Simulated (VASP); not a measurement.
Input of a VASP 6.6.1 run:

The input INCAR:

```
SYSTEM = Si
PREC = Accurate ; ENCUT = 520
EDIFF = 1E-6 ; ISMEAR = -1
SIGMA = 0.02 ; LREAL = .FALSE.
LASPH = .TRUE. ; NELM = 100
ALGO = Normal ; ISIF = 2
LWAVE = .FALSE. ; LCHARG = .FALSE.
LDIPOL = .TRUE. ; IDIPOL = 3
DIPOL = 0.5 0.5 0.500 ; GGA = PS
NBANDS = 21
```

KPOINTS

```
Automatic mesh
0
G
  9 9 1
  0 0 0
```

The input POSCAR:

```
Si
1.0
    3.8418213872      0.0000000000      0.0000000000
   -1.9209106936      3.3271149181      0.0000000000
    0.0000000000      0.0000000000     23.0579000000
Si
6
Direct
    0.0000000000      0.0000000000      0.3495562938
    0.3333333333      0.6666666667      0.3788983513
    0.3333333333      0.6666666667      0.4835215026
    0.6666666667      0.3333333333      0.5164784983
    0.6666666667      0.3333333333      0.6211016525
    0.0000000000      0.0000000000      0.6504436999
```

Potentials or basis: VASP PAW PBE potentials, release 64 (Si).

The run is started by

```console
$ cat potpaw_PBE.64/Si/POTCAR > POTCAR
$ mpirun -np 1 vasp_std > vasp.out
```

Question: Predict the band gap on the k mesh.

Answer: Zero (band 12 reaches -0.49 eV, above the bottom of band 13 at -0.52 eV).

Question: Estimate the largest force.

Answer: 0.005 eV/Å.

Forces on the atoms (eV/Å):
```
Si   0.000  0.000 -0.005
Si   0.000  0.000  0.001
Si   0.000  0.000 -0.004
Si   0.000  0.000  0.004
Si   0.000  0.000 -0.001
Si   0.000  0.000  0.005
```

Caveat: the PAW data sets were made with another functional, which shifts forces and pressure a little.

The PBEsol single point behind this (6 atoms in its input) needed 82 s on one MPI rank of Intel Xeon 6975P-C (Granite Rapids). The host was shared with other jobs.
